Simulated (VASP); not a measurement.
# SrNiGe with PBEsol: from relaxation to properties, part 3 of 7

How well does PBEsol reproduce what experiment finds for SrNiGe? The cell is relaxed first, and properties follow on it. The start is a cell from a database of measured crystal structures.

VASP 6.6.1; PBEsol, spin-polarised from a ferromagnetic start; plane waves and PAW (Sr_sv, Ni, Ge_d).

Still holding for the runs below: The k-mesh is coarse for a metal.

So far. Step 2 (Full relaxation (PBEsol)): It ends with a largest force of 0.010 eV/Å and a pressure of -0.01 GPa. The volume lies -4.2 % from that of the database's start, which holds the thermal and zero-point expansion of its experiment. Step 3 (Second relaxation): It ends with a largest force of 0.008 eV/Å and a pressure of -0.02 GPa. The volume moved by only 0.06 %, so the volume is settled.

### Step 4. Single point with fields (PBEsol)

The relaxed cell gets a fresh self-consistent run, on a basis set for its own volume, to fix the density and to check the remaining stress.

File INCAR:

```
SYSTEM = SrNiGe
PREC = Accurate
ENCUT = 410
EDIFF = 1E-06
NELM = 100
ISMEAR = 1
SIGMA = 0.2
LREAL = .FALSE.
ALGO = Normal
GGA = PS
NBANDS = 93
ISPIN = 2
MAGMOM = 0 0 0 0 1 1 1 1 0 0 0 0
LASPH = .TRUE.
LMAXMIX = 4
LORBIT = 11
LWAVE = .FALSE.
LCHARG = .TRUE.
NCORE = 2
ISIF = 2
LELF = .TRUE.
LVHAR = .TRUE.
```

File POSCAR:

```
SrNiGe
1.0
    5.6173351427      0.0000000000      0.0000000000
    0.0000000000      4.1364426300      0.0000000000
    0.0000000000      0.0000000000     11.2449437204
Sr Ni Ge
4 4 4
Direct
    0.1180742429      0.2500000000      0.3567331935
    0.3819257571      0.7500000000      0.8567331935
    0.6180742429      0.2500000000      0.1432668065
    0.8819257571      0.7500000000      0.6432668065
    0.0978332511      0.2500000000      0.0452422609
    0.4021667489      0.7500000000      0.5452422609
    0.5978332511      0.2500000000      0.4547577391
    0.9021667489      0.7500000000      0.9547577391
    0.3636971001      0.2500000000      0.6296832395
    0.1363028999      0.7500000000      0.1296832395
    0.8636971001      0.2500000000      0.8703167605
    0.6363028999      0.7500000000      0.3703167605
```

File KPOINTS:

```
Automatic mesh
0
Gamma
4 6 2
0 0 0
```

PAW data sets: Sr_sv, Ni and Ge_d (PBE family, release 64).

On the command line:

```sh
$ mpirun -np 8 vasp_std
```

Output:

```text
[banner, memory and clock lines left out]
running    8 mpi-ranks, on    1 nodes
 distrk:  each k-point on    8 cores,    1 groups
 distr:  one band on    2 cores,    4 groups

 POSCAR found type information on POSCAR SrNiGe
 POSCAR found :  3 types and      12 ions
 [... a notice as in an earlier step ...]

 LDA part: xc-table for (Slater+PW92), standard interpolation
|                                                                             |
|           W    W    AA    RRRRR   N    N  II  N    N   GGGG   !!!           |
|           W    W   A  A   R    R  NN   N  II  NN   N  G    G  !!!           |
|           W    W  A    A  R    R  N N  N  II  N N  N  G       !!!           |
|           W WW W  AAAAAA  RRRRR   N  N N  II  N  N N  G  GGG   !            |
|           WW  WW  A    A  R   R   N   NN  II  N   NN  G    G                |
|           W    W  A    A  R    R  N    N  II  N    N   GGGG   !!!           |
|                                                                             |
|     The number of bands has been changed from the values supplied in        |
|     The orbitals not found in the WAVECAR file will be initialized with     |
|     random numbers, which is usually adequate. For correlated               |
|     calculations, however, you should redo the groundstate calculation.     |
|     I found NBANDS = 93. Now, NBANDS = 96.                                  |
|                                                                             |

 POSCAR, INCAR and KPOINTS ok, starting setup
 FFT: planning ... GRIDC
 FFT: planning ... GRID_SOFT
 FFT: planning ... GRID
 WAVECAR not read
 entering main loop
       N       E                     dE             d eps       ncg     rms          rms(c)
DAV:   1     0.163296043219E+04    0.16330E+04   -0.47610E+04 11896   0.242E+03
DAV:   2     0.282429467432E+03   -0.13505E+04   -0.12355E+04  9216   0.809E+02
DAV:   3    -0.267905403339E+02   -0.30922E+03   -0.29645E+03  9328   0.225E+02
DAV:   4    -0.612626479977E+02   -0.34472E+02   -0.33807E+02 11832   0.764E+01
DAV:   5    -0.637501323966E+02   -0.24875E+01   -0.24595E+01 15328   0.175E+01    0.512E+01
DAV:   6    -0.820242782943E+02   -0.18274E+02   -0.11878E+02 13752   0.855E+01    0.472E+01
DAV:   7    -0.577474939264E+02    0.24277E+02   -0.71476E+01 11672   0.617E+01    0.168E+01
DAV:   8    -0.602450383328E+02   -0.24975E+01   -0.12645E+01 12688   0.157E+01    0.213E+01
DAV:   9    -0.582735217236E+02    0.19715E+01   -0.11456E+01 12152   0.244E+01    0.793E+00
DAV:  10    -0.583496364286E+02   -0.76115E-01   -0.10361E+00 10784   0.350E+00    0.742E+00
DAV:  11    -0.581822985637E+02    0.16734E+00   -0.11266E-01 13728   0.223E+00    0.501E+00
DAV:  12    -0.580967426564E+02    0.85556E-01   -0.84665E-02 13480   0.153E+00    0.324E+00
DAV:  13    -0.580620237456E+02    0.34719E-01   -0.35608E-02 13912   0.975E-01    0.208E+00
DAV:  14    -0.580456411436E+02    0.16383E-01   -0.17098E-02 13120   0.909E-01    0.109E+00
DAV:  15    -0.580442300037E+02    0.14111E-02   -0.10610E-02 14632   0.354E-01    0.670E-01
DAV:  16    -0.580440896053E+02    0.14040E-03   -0.13531E-03 12672   0.257E-01    0.181E-01
DAV:  17    -0.580440518391E+02    0.37766E-04   -0.11583E-03 12584   0.202E-01    0.278E-01
DAV:  18    -0.580440314068E+02    0.20432E-04   -0.93339E-05 11528   0.535E-02    0.140E-01
DAV:  19    -0.580440304054E+02    0.10014E-05   -0.16715E-05 11432   0.148E-02    0.586E-02
DAV:  20    -0.580440307866E+02   -0.38122E-06   -0.21728E-06  7776   0.543E-03
   1 F= -.58044031E+02 E0= -.58043114E+02  d E =-.274927E-02  mag=    -0.0009
```

The job ended after 3.2 min (8 MPI ranks of Intel Xeon Platinum 8488C (Sapphire Rapids), shared host; peak memory 1.7 GiB; 25 min of CPU time).

From OUTCAR (step 4):

```text
  LATTYP: Found a simple orthorhombic cell.
 ALAT       =     4.1364426300
 B/A-ratio  =     1.3580111330
 C/A-ratio  =     2.7185059062

 Found     24 irreducible k-points:

   k-points           NKPTS =     24   k-points in BZ     NKDIM =     24   number of bands    NBANDS=     96

   ENCUT  =  410.0 eV  30.13 Ry    5.49 a.u.   9.27  6.83 18.57*2*pi/ulx,y,z

   NELECT =     136.0000    total number of electrons

 E-fermi :   4.7022

 spin component 1
 k-point     1 :       0.0000    0.0000    0.0000
  band No.  band energies     occupation
    ...
     63       3.5137      1.00000
     64       3.6158      1.00000
     65       4.1419      1.00027
     66       4.1711      1.00056
     67       4.3422      1.01444
     68       4.8954     -0.02124
     69       5.2412     -0.00046
     70       5.3273     -0.00005
     71       5.6547     -0.00000
     72       5.8843     -0.00000
    ...

 k-point     2 :       0.2500    0.0000    0.0000
  band No.  band energies     occupation
    ...
     64       3.5277      1.00000
     65       4.0954      1.00008
     66       4.2288      1.00205
     67       4.4497      1.03525
     68       4.6462      0.72676
     69       5.4606     -0.00000
     70       5.6616     -0.00000
     71       5.9776     -0.00000
     72       6.4395     -0.00000
     73       6.4842     -0.00000
    ...

 k-point     3 :       0.5000    0.0000    0.0000
  band No.  band energies     occupation
    ...
     64       3.4741      1.00000
     65       4.0855      1.00006
     66       4.0855      1.00006
     67       4.3912      1.02516
     68       4.3912      1.02516
     69       6.1643     -0.00000
     70       6.1643     -0.00000
     71       6.5304     -0.00000
     72       6.5304     -0.00000
     73       6.6545     -0.00000
    ...

 k-point     4 :       0.0000    0.1667    0.0000
  band No.  band energies     occupation
    ...
     64       3.4234      1.00000
     65       3.7820      1.00000
     66       3.8875      1.00000
     67       4.2211      1.00175
     68       4.5925      0.89547
     69       5.4472     -0.00000
     70       5.5605     -0.00000
     71       5.5898     -0.00000
     72       5.6415     -0.00000
     73       5.6826     -0.00000
    ...

  Total        0.0463646      0.0563793      0.0606165      0.0000000      0.0000000      0.0000000
  in kB        0.2843035      0.3457127      0.3716949      0.0000000      0.0000000      0.0000000
  external PRESSURE =       0.3339037 kB  Pullay stress =       0.0000000 kB

  energy-cutoff  :      410.00
  volume of cell :      261.29
      direct lattice vectors                 reciprocal lattice vectors
     5.617335143  0.000000000  0.000000000     0.178020356  0.000000000  0.000000000
     0.000000000  4.136442630  0.000000000     0.000000000  0.241753625  0.000000000
     0.000000000  0.000000000 11.244943720     0.000000000  0.000000000  0.088928858

 POSITION                                       TOTAL-FORCE (eV/Angst)
 -----------------------------------------------------------------------------------
      0.66326      1.03411      4.01144        -0.007334     -0.000000     -0.000729
      2.14540      3.10233      9.63392         0.007334     -0.000000     -0.000729
      3.47193      1.03411      1.61103        -0.007334     -0.000000      0.000729
      4.95407      3.10233      7.23350         0.007334     -0.000000      0.000729
      0.54956      1.03411      0.50875         0.000226      0.000000      0.002578
      2.25911      3.10233      6.13122        -0.000226     -0.000000      0.002578
      3.35823      1.03411      5.11373         0.000226     -0.000000     -0.002578
      5.06777      3.10233     10.73620        -0.000226     -0.000000     -0.002578
      2.04301      1.03411      7.08075         0.008000      0.000000      0.001949
      0.76566      3.10233      1.45828        -0.008000      0.000000      0.001949
      4.85168      1.03411      9.78666         0.008000     -0.000000     -0.001949
      3.57433      3.10233      4.16419        -0.008000     -0.000000     -0.001949
 -----------------------------------------------------------------------------------
    total drift:                                0.000000      0.000000     -0.000000

  FREE ENERGIE OF THE ION-ELECTRON SYSTEM (eV)
  ---------------------------------------------------
  free  energy   TOTEN  =       -58.0440307866 eV

  energy  without entropy=      -58.0412815203  energy(sigma->0) =      -58.04311436

 total charge
# of ion       s       p       d       tot
------------------------------------------
    1        2.028   5.732   0.230   7.990
    2        2.028   5.732   0.230   7.990
    3        2.028   5.732   0.230   7.990
    4        2.028   5.732   0.230   7.990
    5        0.513   0.479   8.424   9.417
    6        0.513   0.479   8.424   9.417
    7        0.513   0.479   8.424   9.417
    8        0.513   0.479   8.424   9.417
    9        1.145   1.253  10.027  12.425
   10        1.145   1.253  10.027  12.425
   11        1.145   1.253  10.027  12.425
   12        1.145   1.253  10.027  12.425
--------------------------------------------------
tot         14.744  29.857  74.724 119.326

 magnetization (x)
# of ion       s       p       d       tot
------------------------------------------
    1       -0.000  -0.000  -0.000  -0.000
    2       -0.000  -0.000  -0.000  -0.000
    3       -0.000  -0.000  -0.000  -0.000
    4       -0.000  -0.000  -0.000  -0.000
    5       -0.000  -0.000  -0.000  -0.000
    6       -0.000  -0.000  -0.000  -0.000
    7       -0.000  -0.000  -0.000  -0.000
    8       -0.000  -0.000  -0.000  -0.000
    9        0.000  -0.000  -0.000  -0.000
   10        0.000  -0.000  -0.000  -0.000
   11        0.000  -0.000  -0.000  -0.000
   12        0.000  -0.000  -0.000  -0.000
--------------------------------------------------
tot          0.000  -0.000  -0.000  -0.001

[... 4 parts as in an earlier step ...]

[... 10 further parts left out ...]
```

With spin, VASP writes an ELF for each channel.

This step gave:

```
SCF cycles                                        : 20
bands                                             : 96
free energy (TOTEN)                               : -58.0440 eV
energy at zero smearing                           : -58.0431 eV
pressure                                          : 0.03339 GPa
moment of the cell, from the last line of the log : 0 μB
```

Valence electrons inside each PAW sphere by angular momentum. Sphere charges, by row:

| atom | s (e) | p (e) | d (e) | tot (e) |
| --- | --- | --- | --- | --- |
| Sr1 | 2.028 | 5.732 | 0.23 | 7.99 |
| Sr2 | 2.028 | 5.732 | 0.23 | 7.99 |
| Sr3 | 2.028 | 5.732 | 0.23 | 7.99 |
| Sr4 | 2.028 | 5.732 | 0.23 | 7.99 |
| Ni5 | 0.513 | 0.479 | 8.424 | 9.417 |
| Ni6 | 0.513 | 0.479 | 8.424 | 9.417 |
| Ni7 | 0.513 | 0.479 | 8.424 | 9.417 |
| Ni8 | 0.513 | 0.479 | 8.424 | 9.417 |
| Ge9 | 1.145 | 1.253 | 10.03 | 12.43 |
| Ge10 | 1.145 | 1.253 | 10.03 | 12.43 |
| Ge11 | 1.145 | 1.253 | 10.03 | 12.43 |
| Ge12 | 1.145 | 1.253 | 10.03 | 12.43 |

ELF of up spins in the ac plane at fractional y = 0.250, with atoms of Sr and Ni and Ge within 0.2 Å of it. It is the smooth field of the valence electrons, not physical close to the nuclei.

Ten even steps from '0' (0.00) to '9' (0.81), each cell a mean:
```
3222333112345554
5433321124655445
5543210125653223
5542100125664223
6642223334666556
6444677654467777
4456777775334555
2466644556421112
2565422355421001
2565422455432111
2455555543323321
1123454321123331
1221123200012320
7997312210012212
9989821221123216
9879931233333128
9999720122222115
3554200011110001
1111100268874000
3333311799899312
3223322898799312
1012221599996122
0001231146741122
1001332100112332
```
Columns run along a (5.6 Å), rows up along c (11.2 Å). Atoms in or near the plane, at fractional coordinates: Sr at (0.12, 0.36), Sr at (0.62, 0.14), Ni at (0.10, 0.05), Ni at (0.60, 0.45), Ge at (0.36, 0.63), Ge at (0.86, 0.87).

Valence density in the ac plane at fractional y = 0.250, with atoms of Sr and Ni and Ge within 0.2 Å of it. It is the smooth field of the valence electrons, not physical close to the nuclei.

Values in e/Å³, 24 rows by 16 columns, each cell a mean:
```
 1  1  1  0  0  0  0  0  0  0  0  0  0  0  0  0
 0  0  0  0  0  0  0  0  0  0  0  0  1  3  3  1
 1  0  0  0  0  0  0  0  0  0  0  1  4 12 13  6
 1  0  0  0  0  0  0  0  0  0  0  1  4 10 11  5
 0  0  0  0  0  0  0  0  0  0  0  0  1  2  2  1
 0  0  0  0  0  0  0  0  0  0  0  0  0  0  0  0
 0  0  0  0  0  0  0  0  0  0  0  0  0  0  0  0
 0  0  0  0  1  4  5  2  0  0  0  0  0  0  0  0
 0  0  0  1  4 14 15  6  1  0  0  0  0  0  0  0
 0  0  0  0  3  8  9  4  1  0  0  0  0  0  0  0
 0  0  0  0  0  1  1  1  0  0  0  0  0  0  0  0
 0  0  0  0  0  0  0  0  1  2  2  1  0  0  0  0
 0  0  0  0  0  0  0  1  4 10  9  3  0  0  0  0
 1  1  1  1  0  0  0  1  4  8  7  2  0  0  0  0
 2  3  3  2  1  0  0  0  1  1  1  0  0  0  0  1
 2  3  3  3  1  0  0  0  0  0  0  0  0  0  0  1
 1  2  2  1  1  0  0  0  0  0  0  0  0  0  0  0
 0  0  0  0  0  0  0  0  0  0  0  0  0  0  0  0
 0  0  0  0  0  0  0  0  1  1  1  1  0  0  0  0
 0  0  0  0  0  0  0  1  2  3  3  2  1  0  0  0
 0  0  0  0  0  0  0  1  2  3  3  3  1  0  0  0
 2  3  3  1  0  0  0  0  1  2  2  2  1  0  0  0
 5 11  9  3  0  0  0  0  0  1  1  0  0  0  0  1
 3  7  6  2  0  0  0  0  0  0  0  0  0  0  0  1
```
Columns run along a (5.6 Å), rows up along c (11.2 Å). Atoms in or near the plane, at fractional coordinates: Sr at (0.12, 0.36), Sr at (0.62, 0.14), Ni at (0.10, 0.05), Ni at (0.60, 0.45), Ge at (0.36, 0.63), Ge at (0.86, 0.87).

Electrostatic potential energy in the ac plane at fractional y = 0.250, with atoms of Sr and Ni and Ge within 0.2 Å of it. With pseudopotentials it is smooth inside the atoms' cores, unlike the true potential.

Ten even steps from '_' (-57 eV) to '@' (3 eV), each cell a mean:
```
%%####%%@@@@@@@@@@@@@@@@@@%%%%%%
%%@@@@@@@@@@@@@@@@@@@@%%**==--++
**@@@@@@@@@@@@@@@@@@@@##::____::
**@@@@@@@@@@@@@@@@@@@@##--____::
%%@@@@@@@@@@@@@@@@@@@@@@##++==**
@@@@@@@@@@@@@@@@@@@@@@@@@@@@@@@@
@@@@@@@@@@%%%%%%@@@@@@@@@@@@@@@@
@@@@@@%%++::::==%%@@@@@@@@@@@@@@
@@@@@@##::____::**@@@@@@@@@@@@@@
@@@@@@##==....--##@@@@@@@@@@@@@@
@@@@@@@@%%****##%%@@@@@@@@@@@@@@
@@@@@@@@@@@@@@%%**==++##@@@@@@@@
@@%%%%@@@@@@@@##::____==%%@@@@@@
########%%@@@@##--____==%%@@@@%%
**++++**##%%@@@@%%****%%@@@@@@##
**++==++##%%@@@@@@@@@@@@@@@@%%##
##******##%%@@@@@@@@@@@@@@@@@@%%
%%%%%%%%%%@@@@@@@@@@%%@@@@@@@@@@
@@@@@@@@@@@@@@%%########%%@@@@@@
@@@@@@@@@@@@%%##**++++**##%%@@@@
@@%%@@@@@@@@%%##**++==++##%%@@@@
**----##@@@@@@%%##******##%%@@%%
..____--%%@@@@@@%%####%%%%@@@@##
--__..++%%@@@@@@@@@@@@@@@@@@@@%%
```
Columns run along a (5.6 Å; values clipped at the 3rd and 97th percentile), rows up along c (11.2 Å). Atoms in or near the plane, at fractional coordinates: Sr at (0.12, 0.36), Sr at (0.62, 0.14), Ni at (0.10, 0.05), Ni at (0.60, 0.45), Ge at (0.36, 0.63), Ge at (0.86, 0.87).

In this run the pressure is 0.03 GPa, small enough to go on.

(Continued in part 4 of 7.)

[Lines on the potential files, build, host, timing and source positions are cut from VASP's logs without a mark.]

[Logs are printed without paths, hosts, clocks, repeated set-up lines and the standing remarks that a program may print on its own settings, such as how far it seeks lower states.]

[Hosts, paths, dates, database ids (printed as entryN), source tags and the programs' standing remarks are cut or masked in the printed files.]

[A measured line is paired with the nearest computed mode of its activity, which favours agreement.]

[In band tables of VASP the shares of atoms and orbitals are scaled to a sum of 1 inside the atoms' spheres.]
